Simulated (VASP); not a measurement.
Method: PBE GGA, VASP's PBE PAW potentials (set 64) (plane waves; VASP).

Input for VASP

### KPOINTS
```
Automatic mesh
0
Gamma
5 5 1
0 0 0
```

**INCAR**
```
ALGO = Normal
DIPOL = 0.5 0.5 0.5
EDIFF = 1E-6
ENCUT = 400
GGA = PE
IDIPOL = 3
ISMEAR = 0
LASPH = .TRUE.
LCHARG = .FALSE.
LDIPOL = .TRUE.
LORBIT = 11
LREAL = .FALSE.
LVHAR = .TRUE.
LWAVE = .FALSE.
NELM = 100
NELMIN = 4
PREC = Normal
SIGMA = 0.05
SYSTEM = CaS(100) slab
```

### POSCAR
```
CaS(100) slab
1
    4.0420973798     0.0000000000     0.0000000000
    0.0000000000     4.0420973798     0.0000000000
    0.0000000000     0.0000000000    26.5023417480
Ca S
4 4
Direct
  0.0000000000   0.5000000000   0.3408894334
  0.5000000000   0.0000000000   0.4449326122
  0.0000000000   0.5000000000   0.5550673878
  0.5000000000   1.0000000000   0.6591105666
  0.0000000000   0.5000000000   0.4464317050
  0.5000000000   0.0000000000   0.3366136474
  1.0000000000   0.5000000000   0.6633863526
  0.5000000000   0.0000000000   0.5535682950
```

POTCAR, in this order: Ca_sv S (PBE.64 set). Program: vasp_std. Read from the step before: WAVECAR.

Q: Estimate the energy per atom (σ→0), band gap (on the k-mesh).

A: 
```yaml
energy per atom (σ→0): -5074 meV/atom
band gap (on the k-mesh): 2.50 eV
```

**OSZICAR**
```
       N       E                     dE             d eps       ncg     rms          rms(c)
DAV:   1    -0.405906857983E+02   -0.40591E+02   -0.56190E-05   554   0.283E-02    0.882E-03
DAV:   2    -0.405906841029E+02    0.16954E-05   -0.10280E-05   594   0.164E-02    0.757E-03
DAV:   3    -0.405906838522E+02    0.25067E-06   -0.16022E-06   392   0.515E-03    0.529E-03
DAV:   4    -0.405906836878E+02    0.16443E-06   -0.29068E-07   336   0.319E-03
   1 F= -.40590684E+02 E0= -.40590684E+02  d E =-.628970E-13
```

The cell is a thin slab with vacuum, built from CaS (rock salt): (100) face.
